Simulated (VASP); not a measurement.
A VASP calculation is set up with these files.

**INCAR**
```
SYSTEM = AlB2
PREC = Accurate
ENCUT = 520
EDIFF = 1E-6
NELM = 100
ALGO = Normal
LREAL = .FALSE.
LASPH = .TRUE.
ISMEAR = 1
SIGMA = 0.1
GGA = PE
LWAVE = .FALSE.
LCHARG = .FALSE.
ISIF = 2
```

POSCAR:
```
AlB2
1
    1.5050000000     2.6067360000     0.0000000000
    1.5050000000    -2.6067360000     0.0000000000
    0.0000000000     0.0000000000     3.2600000000
Al B
1 2
Direct
  0.0000000000   0.0000000000   0.0000000000
  0.6666670000   0.3333330000   0.5000000000
  0.3333330000   0.6666670000   0.5000000000
```

File KPOINTS:
```
Automatic mesh
0
Gamma
9 9 7
0 0 0
```

POTCAR, in this order: Al B (PBE.64 set). Program: vasp_std.

The resulting files:

File standard output:
```
 -----------------------------------------------------------------------------
|                                                                             |
|     EEEEEEE  RRRRRR   RRRRRR   OOOOOOO  RRRRRR      ###     ###     ###     |
|     E        R     R  R     R  O     O  R     R     ###     ###     ###     |
|     E        R     R  R     R  O     O  R     R     ###     ###     ###     |
|     EEEEE    RRRRRR   RRRRRR   O     O  RRRRRR       #       #       #      |
|     E        R   R    R   R    O     O  R   R                               |
|     E        R    R   R    R   O     O  R    R      ###     ###     ###     |
|     EEEEEEE  R     R  R     R  OOOOOOO  R     R     ###     ###     ###     |
|                                                                             |
|     ERROR: the triple product of the basis vectors is negative exchange     |
|     two basis vectors                                                       |
|                                                                             |
|       ---->  I REFUSE TO CONTINUE WITH THIS SICK JOB ... BYE!!! <----       |
|                                                                             |
 -----------------------------------------------------------------------------
```

Q: Read the log: what went wrong, and how is it fixed?

A: The cause: the lattice vectors form a left-handed set. VASP stops with an error: ERROR: the triple product of the basis vectors is negative exchange two basis vectors ----> I REFUSE TO CONTINUE WITH THIS SICK JOB ... BYE!!! <---- To mend it, correct POSCAR.
### POSCAR
```
AlB2
1
    1.5050000000    -2.6067360000     0.0000000000
    1.5050000000     2.6067360000     0.0000000000
    0.0000000000     0.0000000000     3.2600000000
Al B
1 2
Direct
  0.0000000000   0.0000000000   0.0000000000
  0.3333330000   0.6666670000   0.5000000000
  0.6666670000   0.3333330000   0.5000000000
```
The mended run (PBE GGA, plane waves, VASP's PBE PAW potentials (set 64)) converges, and its OSZICAR ends with
```
   1 F= -.17263577E+02 E0= -.17263328E+02  d E =-.746748E-03
```

The compound is AlB2 in the AlB2 type structure. The cell was not relaxed at this level.
